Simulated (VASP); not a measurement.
# YbGeBH (a cell with a defect): single point with PBE+U

Crystal: YbGeBH (a cell with a defect).

```
CELL_PARAMETERS angstrom
1.96817 3.47822 -0.06325
-1.93063 3.45655 -0.04480
-0.02133 -0.07213 4.27597
ATOMIC_POSITIONS crystal
B 0.65021 0.68819 0.54935
H 0.68879 0.68172 0.91757
Ge 0.35237 0.34653 0.45046
Yb 0.98791 0.00426 0.02356
```

The cell was built by a generator and needn't be a form met in nature.

```
Program                : VASP 6.6.1
Task                   : single point
Functional             : PBE
Potentials or basis    : VASP PAW PBE potentials, release 64 (B, H, Ge_d, Yb)
Cutoff                 : 520 eV
k mesh                 : 5 × 5 × 4, shifted
Occupations            : fermi-dirac, width 0.1 eV
Spin                   : collinear spin, zero start
Starting moments       : [0.0, -0.0, -0.0, -0.0] μB
Hubbard terms          : Yb f U = 8.0 eV
Dipole correction      : no
Further INCAR settings : ALGO = Normal; EDIFF = 1e-07; NBANDS = 33; ISYM = 0
```

* Pressure: -8.8 GPa
* Largest force: 2.146 eV/Å
* Band gap on the k mesh: none (metal or under the smearing width)
* Net moment: 0.00 μB per cell
* Valence electrons inside the program's atomic spheres: B 1.56; H 0.53; Ge 12.39; Yb 22.35

Forces on the atoms (eV/Å):
```
B    0.459  0.575  2.016
H   -0.111 -0.369 -1.575
Ge  -0.448 -0.724  0.391
Yb   0.099  0.517 -0.832
```

Stress tensor (GPa, compression positive):
```
 -8.80   1.04   0.34
  1.04 -12.83   0.37
  0.34   0.37  -4.82
```

Levels at points of the mesh, in eV from the Fermi level:
Spin up:
```tsv
k point	band 17	band 18	band 19	band 20	band 21	band 22	band 23	band 24	band 25	band 26
(0.00, 0.10, 0.12)	-1.73	-1.69	-1.66	-1.46	-0.82	0.62	2.08	2.90	3.64	4.54
```
Spin down:
```
           k point  band 17  band 18  band 19  band 20  band 21  band 22  band 23  band 24  band 25  band 26
(0.00, 0.10, 0.12)    -1.73    -1.69    -1.66    -1.46    -0.82     0.62     2.08     2.90     3.64     4.54
```

Eigenvalues of the final occupation matrices:
```
    site  spin  trace                         eigenvalues
site 4 f     1   6.92  0.98 0.98 0.99 0.99 0.99 0.99 0.99
site 4 f     2   6.92  0.98 0.98 0.99 0.99 0.99 0.99 0.99
```

Run time: 2.4 min on 1 thread of Intel(R) Xeon(R) 6975P-C (Granite Rapids), on a shared host, peak memory 0.33 GiB.

Caveat: the k mesh is coarse (spacing up to 0.37 Å⁻¹), so the values aren't converged; spin-orbit coupling is left out, which moves the levels of the heavy elements. The state reached can hang on the start; a lower one may exist.
